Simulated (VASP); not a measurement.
```
CELL_PARAMETERS angstrom
      1.62370    -2.85348     0.00000
      1.62370     2.85348     0.00000
      0.00000     0.00000     5.17442
ATOMIC_POSITIONS crystal
  Sc 0.33333 0.66667 0.25000
  Sc 0.67801 0.34468 0.75000
```

The base run (VASP): PBE GGA, plane waves, VASP's PBE PAW potentials (set 64). Numerical set-up: 400 eV cut-off, 12×12×7 Γ-centred mesh, first-order Methfessel-Paxton smearing of 0.10 eV, potentials Sc_sv.

One setting is varied; ΔE counts from the base run. The base run took about 60 core-seconds. Costs are core time on shared hosts, one run each; read them as rough ratios.

Pressures at a finite cut-off, here 400 eV, hold a Pulay part, which wasn't tested here.

```
setting                              cost over the base run  electronic steps  ΔE (meV/atom)  pressure (GPa)
-----------------------------------  ----------------------  ----------------  -------------  --------------
KPOINTS 4×4×2 Monkhorst-Pack mesh                about 1/10                13            6.5            1.37
KPOINTS 7×7×4 Monkhorst-Pack mesh                 about 1/6                13            4.7            1.54
KPOINTS 9×9×5 Monkhorst-Pack mesh                 about 1/3                13            1.5            1.58
KPOINTS 12×12×7 Monkhorst-Pack mesh    within a factor of 2                13            1.2            1.54
base run                                          reference                13            0.0            1.53
```

Left out are runs that failed, have no time on record or changed the cell.

The compound is Sc in the hcp structure. The cell was not relaxed at this level, it is distorted from the ideal structure.
